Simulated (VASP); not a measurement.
Here is the system:

```
Mo
1.0
    3.16402     0.00000     0.00000
    0.00000     3.16402     0.00000
    0.00000     0.00000    30.88690
Mo
10
Direct
  0.50000   0.00000   0.27461
  0.00000   0.50000   0.31913
  0.50000   0.00000   0.37294
  0.00000   0.50000   0.42239
  0.50000   0.00000   0.47524
  0.00000   0.50000   0.52476
  0.50000   0.00000   0.57761
  0.00000   0.50000   0.62706
  0.50000   0.00000   0.68087
  0.00000   0.50000   0.72539
```

Method: PBE GGA, VASP's PBE PAW potentials (set 64) (plane waves; VASP). Run with PREC = Normal, 400 eV cut-off, 9×9×1 Γ-centred mesh, first-order Methfessel-Paxton smearing of 0.10 eV, potentials Mo_sv.

**Question.** Estimate the energy per atom (σ→0), band gap (on the k-mesh) with the smallest direct gap where there is one.

**Answer.** 
```json
{
  "band gap (on the k-mesh)": "none (metal, semimetal or under 0.01 eV)",
  "energy per atom (σ→0)": "-10.538 eV/atom"
}
```

The cell is a thin slab with vacuum, built from Mo (bcc): (100) face.
